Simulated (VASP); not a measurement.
# Si64Ag (a cell with a defect) in VASP: single point with PBEsol

Aim: the single point of Si64Ag (a cell with a defect) with PBEsol.

Everything below comes from runs of VASP 6.6.1. Logs are shortened: lines on timing, memory, paths and dates and some standing lists are left out, and cuts for length are marked.

## 1. The cell of the first run

The cell holds a defect, 65 atoms: a = 10.866 Å, b = 10.866 Å, c = 10.866 Å, α = 90.00°, β = 90.00°, γ = 90.00°.

## 2. Single point, PBEsol

INCAR reads:

```
PREC = Accurate
ENCUT = 400
EDIFF = 1E-6
ISMEAR = -1
SIGMA = 0.05
LREAL = Auto
LASPH = True
NELM = 120
ALGO = Normal
ISIF = 2
LWAVE = False
LCHARG = False
GGA = PS
NBANDS = 172
NELECT = 266.0
ISYM = 0
GGA_COMPAT = False
```

KPOINTS reads:

```
Automatic mesh
0
Gamma
  1 1 1
  0.25 0.25 0.25
```

POSCAR reads:

```
Si64Ag
1.0
   10.8655790000      0.0000000000      0.0000000000
    0.0000000000     10.8655790000      0.0000000000
    0.0000000000      0.0000000000     10.8655790000
Si Ag
64 1
Direct
    0.0026700000      0.0028500000      0.0026100000
    0.9953600000      0.9955400000      0.4961200000
    0.9953600000      0.4963600000      0.9952900000
    0.9972000000      0.5084700000      0.5082200000
    0.4961800000      0.9955400000      0.9952900000
    0.5082900000      0.9973800000      0.5082300000
    0.5082900000      0.5084700000      0.9971400000
    0.4960900000      0.4962700000      0.4960300000
    0.1283500000      0.1285300000      0.1282900000
    0.1161500000      0.1163300000      0.6271700000
    0.1161500000      0.6274200000      0.1160900000
    0.1282500000      0.6292600000      0.6290200000
    0.6272400000      0.1163300000      0.1160900000
    0.6290800000      0.1284400000      0.6290200000
    0.6290800000      0.6292600000      0.1281900000
    0.6217700000      0.6219500000      0.6217100000
    0.2506300000      0.2508100000      0.9974500000
    0.2431900000      0.2433800000      0.5139400000
    0.2487600000      0.7497900000      0.9982400000
    0.2507500000      0.7516900000      0.4999800000
    0.7496100000      0.2489400000      0.9982400000
    0.7515100000      0.2509300000      0.4999800000
    0.7514700000      0.7516500000      0.9993600000
    0.7479500000      0.7481300000      0.4999100000
    0.3812500000      0.3814400000      0.1103600000
    0.3738100000      0.3739900000      0.6268600000
    0.3737000000      0.8731100000      0.1243400000
    0.3756800000      0.8750200000      0.6260700000
    0.8729300000      0.3738800000      0.1243400000
    0.8748400000      0.3758600000      0.6260700000
    0.8764900000      0.8766700000      0.1244000000
    0.8729700000      0.8731500000      0.6249600000
    0.2506300000      0.9977000000      0.2505700000
    0.2487600000      0.9984900000      0.7495400000
    0.2431900000      0.5141900000      0.2431300000
    0.2507500000      0.5002200000      0.7514400000
    0.7496100000      0.9984900000      0.2486900000
    0.7514700000      0.9996000000      0.7514000000
    0.7515100000      0.5002200000      0.2506800000
    0.7479500000      0.5001600000      0.7478800000
    0.3812400000      0.1106100000      0.3812000000
    0.3737000000      0.1245800000      0.8728700000
    0.3738100000      0.6271000000      0.3737500000
    0.3756800000      0.6263200000      0.8747700000
    0.8729300000      0.1245800000      0.3736400000
    0.8764900000      0.1246400000      0.8764300000
    0.8748400000      0.6263200000      0.3756200000
    0.8729700000      0.6252000000      0.8729100000
    0.9975200000      0.2508100000      0.2505700000
    0.9983100000      0.2489400000      0.7495400000
    0.9983100000      0.7497900000      0.2486900000
    0.9994200000      0.7516500000      0.7514000000
    0.5140200000      0.2433700000      0.2431400000
    0.5000400000      0.2509200000      0.7514500000
    0.5000400000      0.7516900000      0.2506800000
    0.4999800000      0.7481300000      0.7478900000
    0.1104400000      0.3814300000      0.3811900000
    0.1244100000      0.3738800000      0.8728700000
    0.1244000000      0.8731100000      0.3736300000
    0.1244600000      0.8766700000      0.8764300000
    0.6269200000      0.3739900000      0.3737500000
    0.6261400000      0.3758600000      0.8747700000
    0.6261400000      0.8750200000      0.3756200000
    0.6250200000      0.8731500000      0.8729100000
    0.3122200000      0.3123900000      0.3121300000
```

Potentials or basis: VASP PAW PBE potentials, release 64 (Si, Ag).

On the command line:

```sh
> cat potpaw_PBE.64/Si/POTCAR potpaw_PBE.64/Ag/POTCAR > POTCAR
> mpirun -np 1 vasp_std > vasp.out
```

OUTCAR:

```text
PREC = Accurate
   ENCUT = 400
   EDIFF = 1E-6
   ISMEAR = -1
   LREAL = Auto
   LASPH = True
   NELM = 120
   ISIF = 2
   GGA = PS
   NELECT = 266.0
   ISYM = 0

 ion  position               nearest neighbor table
   1  0.003  0.003  0.003-  46 2.35  60 2.35  31 2.35   9 2.37
   2  0.995  0.996  0.496-  10 2.34  32 2.34  45 2.35  59 2.35
   3  0.995  0.496  0.995-  11 2.34  48 2.34  58 2.35  29 2.35
   4  0.997  0.508  0.508-  57 2.31  12 2.34  47 2.34  30 2.34
   5  0.496  0.996  0.995-  13 2.34  64 2.34  42 2.35  27 2.35
   6  0.508  0.997  0.508-  41 2.31  14 2.34  28 2.34  63 2.34
[... 9 lines left out ...]
  16  0.622  0.622  0.622-  40 2.35  56 2.35  24 2.35   8 2.37
  17  0.251  0.251  0.997-  58 2.35  42 2.35  25 2.35   9 2.36
[... 32 lines left out ...]
  50  0.998  0.249  0.750-  46 2.34  10 2.34  30 2.35  58 2.35
  51  0.998  0.750  0.249-  31 2.34  11 2.34  47 2.35  59 2.35
  52  0.999  0.752  0.751-  12 2.34  32 2.35  48 2.35  60 2.35
  53  0.514  0.243  0.243-  13 2.31  61 2.35  65 2.44  41 2.53  25 2.53
  54  0.500  0.251  0.751-  26 2.35  14 2.35  42 2.35  62 2.35
  55  0.500  0.752  0.251-  43 2.35  15 2.35  27 2.35  63 2.35
  56  0.500  0.748  0.748-  44 2.34  28 2.34  16 2.35  64 2.35
  57  0.110  0.381  0.381-   4 2.31  49 2.35  65 2.44  18 2.53  35 2.53
  58  0.124  0.374  0.873-  17 2.35   3 2.35  36 2.35  50 2.35
  59  0.124  0.873  0.374-  33 2.35   2 2.35  20 2.35  51 2.35
  60  0.124  0.877  0.876-  19 2.34  34 2.34   1 2.35  52 2.35
  61  0.627  0.374  0.374-  22 2.35  39 2.35  53 2.35   8 2.36
  62  0.626  0.376  0.875-  40 2.34   7 2.34  21 2.35  54 2.35
  63  0.626  0.875  0.376-  24 2.34   6 2.34  37 2.35  55 2.35
  64  0.625  0.873  0.873-   5 2.34  23 2.35  38 2.35  56 2.35
  65  0.312  0.312  0.312-  25 2.44  53 2.44  35 2.44  41 2.44  57 2.44  18 2.44

IMPORTANT INFORMATION: All symmetrisations will be switched off!
NOSYMM: (Re-)initialisation of all symmetry stuff for point group C_1.

----------------------------------------------------------------------------------------

                                     Primitive cell

  volume of cell :    1282.7990

  direct lattice vectors                    reciprocal lattice vectors
    10.865579000  0.000000000  0.000000000     0.092033752  0.000000000  0.000000000
     0.000000000 10.865579000  0.000000000     0.000000000  0.092033752  0.000000000
     0.000000000  0.000000000 10.865579000     0.000000000  0.000000000  0.092033752

  length of vectors
    10.865579000 10.865579000 10.865579000     0.092033752  0.092033752  0.092033752

  position of ions in fractional coordinates (direct lattice)
     0.002670000  0.002850000  0.002610000
     0.995360000  0.995540000  0.496120000
     0.995360000  0.496360000  0.995290000
     0.997200000  0.508470000  0.508220000
     0.496180000  0.995540000  0.995290000
     0.508290000  0.997380000  0.508230000
[... 57 lines left out ...]
     0.625020000  0.873150000  0.872910000
[... 130 lines left out ...]
   PSTRESS=    0.0 pullay stress
   NELECT =     266.0000    total number of electrons
   NUPDOWN=      -1.0000    fix difference up-down
   EMIN   =  10.00;   EMAX   =-10.00  energy-range for DOS
   EFERMI =   0.00;   METHOD = LEGACY
   ISMEAR =    -1;   SIGMA  =   0.05  broadening in eV -4-tet -1-fermi 0-gaus
   EFERMI_NEDOS =   21; number of points for ismear=-14 and -15
   IALGO  =     38    algorithm
   IMIX   =      4    mixing-type and parameters
     AMIX     =   0.40;   BMIX     =  1.00
     AMIX_MAG =   1.60;   BMIX_MAG =  1.00
  volume/ion in A,a.u.               =      19.74       133.18
  Fermi-wavevector in a.u.,A,eV,Ry     =   0.968982  1.831111 12.774873  0.938927
  Thomas-Fermi vector in A             =   2.098997
   LORBIT       =      0    0 simple, 1 ext, 2 COOP (PROOUT), +10 PAW based schemes
   GGA     = PS    functional components
   LHFCALC =     F    Hartree Fock is set to
   AEXX    =    0.0000 exact exchange contribution
   IVDW    =     0    specifies the selected vdW correction
   LEPSILON=     F    determine dielectric tensor
   LRPA    =     F    only Hartree local field effects (RPA)
 non-spin polarized calculation
  energy-cutoff  :      400.00
  volume of cell :     1282.80
 maximum number of plane-waves:     23294
 NGX is ok and might be reduce to    70
   NGX = 35   NGY = 35   NGZ = 35

 number of electron     265.9999982 magnetization

 Free energy of the ion-electron system (eV)
  ---------------------------------------------------
  ext. energy  EPLUGINS =         0.00000000
  ---------------------------------------------------
  free energy    TOTEN  =      -374.91690361 eV

  energy without entropy =     -374.91643307  energy(sigma->0) =     -374.91666834

 E-fermi :   6.1655     XC(G=0):  -9.6241

 val. band max:        5.7430054194   @ k =   0.2500   0.2500   0.2500
 cond. band min:       6.5798565427   @ k =   0.2500   0.2500   0.2500
 fundamental gap:      0.8368511233
 Fermi energy:         6.1655194050

 k-point     1 :       0.2500    0.2500    0.2500
  band No.  band energies     occupation
      1      -5.9082      2.00000
      2      -5.3931      2.00000
      3      -5.3374      2.00000
      4      -5.3374      2.00000
      5      -4.8810      2.00000
      6      -4.8252      2.00000
[... 581 lines left out ...]
    144       7.7522      0.00000
    145       7.7663      0.00000
 [bands above 145 left out]

------------------------ aborting loop because EDIFF is reached ----------------------------------------

  FORCE on cell =-STRESS in cart. coord.  units (eV):
  Direction    XX          YY          ZZ          XY          YZ          ZX
  --------------------------------------------------------------------------------------
  -------------------------------------------------------------------------------------
  Total        0.7152629      0.7124165      0.7157393     -2.0932263     -2.0833636     -2.0854408
  in kB        0.8933418      0.8897867      0.8939369     -2.6143766     -2.6020584     -2.6046528
  external PRESSURE =       0.8923551 kB  Pullay stress =       0.0000000 kB

 VOLUME and BASIS-vectors are now :
 -----------------------------------------------------------------------------
  energy-cutoff  :      400.00
  volume of cell :     1282.80
      direct lattice vectors                 reciprocal lattice vectors
    10.865579000  0.000000000  0.000000000     0.092033752  0.000000000  0.000000000
     0.000000000 10.865579000  0.000000000     0.000000000  0.092033752  0.000000000
     0.000000000  0.000000000 10.865579000     0.000000000  0.000000000  0.092033752

 POSITION                                       TOTAL-FORCE (eV/Angst)
 -----------------------------------------------------------------------------------
      0.02901      0.03097      0.02836         0.042577      0.042868      0.042259
     10.81516     10.81712      5.39063         0.020132      0.020017      0.026786
     10.81516      5.39324     10.81440         0.020604      0.027084      0.021207
     10.83516      5.52482      5.52210        -0.012196      0.021390      0.022513
      5.39128     10.81712     10.81440         0.027387      0.020512      0.021683
      5.52287     10.83711      5.52221         0.022484     -0.012931      0.021998
[... 57 lines left out ...]
      6.79120      9.48728      9.48467        -0.022567     -0.040170     -0.039910
      3.39245      3.39430      3.39147        -0.001831     -0.001170     -0.001562
 -----------------------------------------------------------------------------------
    total drift:                               -0.005937     -0.002143     -0.007810

  FREE ENERGIE OF THE ION-ELECTRON SYSTEM (eV)
  ---------------------------------------------------
  free  energy   TOTEN  =      -374.9169036068 eV

  energy  without entropy=     -374.9164330701  energy(sigma->0) =     -374.91666834
```

It took 23 min on 1 thread of Intel Xeon Platinum 8259CL at 2.50GHz (Skylake/Cascade Lake), shared host; peak memory 0.93 GiB.

Results:

```
Free energy   : -374.9169 eV
Largest force : 0.075 eV/Å
```

Forces on the atoms (eV/Å):
```
Si   0.043  0.043  0.042
Si   0.020  0.020  0.027
Si   0.021  0.027  0.021
Si  -0.012  0.021  0.023
Si   0.027  0.021  0.022
Si   0.022 -0.013  0.022
Si   0.022  0.022 -0.014
Si   0.024  0.025  0.024
Si  -0.024 -0.023 -0.024
Si  -0.021 -0.021  0.013
Si  -0.022  0.012 -0.023
Si  -0.025 -0.020 -0.021
Si   0.012 -0.021 -0.023
Si  -0.020 -0.027 -0.020
Si  -0.020 -0.020 -0.026
Si  -0.043 -0.043 -0.044
Si   0.044  0.043 -0.017
Si   0.006  0.006  0.004
Si   0.037  0.024  0.027
Si   0.027  0.020  0.012
Si   0.024  0.037  0.027
Si   0.020  0.027  0.013
Si   0.039  0.039  0.023
Si   0.030  0.030  0.021
Si  -0.006 -0.007 -0.003
Si  -0.042 -0.044  0.019
Si  -0.029 -0.020 -0.013
Si  -0.037 -0.025 -0.026
Si  -0.020 -0.028 -0.013
Si  -0.023 -0.037 -0.026
Si  -0.030 -0.030 -0.019
Si  -0.039 -0.040 -0.024
Si   0.044 -0.018  0.043
Si   0.036  0.026  0.025
Si   0.006  0.005  0.006
Si   0.027  0.013  0.021
Si   0.024  0.026  0.038
Si   0.039  0.024  0.040
Si   0.020  0.012  0.028
Si   0.030  0.019  0.030
Si  -0.005 -0.003 -0.006
Si  -0.029 -0.012 -0.021
Si  -0.043  0.019 -0.043
Si  -0.037 -0.027 -0.023
Si  -0.021 -0.012 -0.029
Si  -0.030 -0.019 -0.031
Si  -0.023 -0.027 -0.038
Si  -0.040 -0.023 -0.041
Si  -0.019  0.043  0.044
Si   0.026  0.037  0.025
Si   0.026  0.024  0.037
Si   0.023  0.039  0.041
Si   0.003  0.006  0.005
Si   0.013  0.029  0.020
Si   0.013  0.020  0.028
Si   0.019  0.030  0.029
Si  -0.004 -0.006 -0.006
Si  -0.013 -0.028 -0.022
Si  -0.012 -0.021 -0.028
Si  -0.019 -0.030 -0.031
Si   0.020 -0.042 -0.042
Si  -0.027 -0.037 -0.023
Si  -0.027 -0.024 -0.038
Si  -0.023 -0.040 -0.040
Ag  -0.002 -0.001 -0.002
```

Caveat: the k points lie up to 0.58 Å⁻¹ apart; the cell carries a net charge on a neutralising background, which shifts energy and pressure; the cell is charged against a uniform background, so pressure and absolute levels hang on convention; the PAW data sets were made with another functional, which shifts forces and pressure a little.
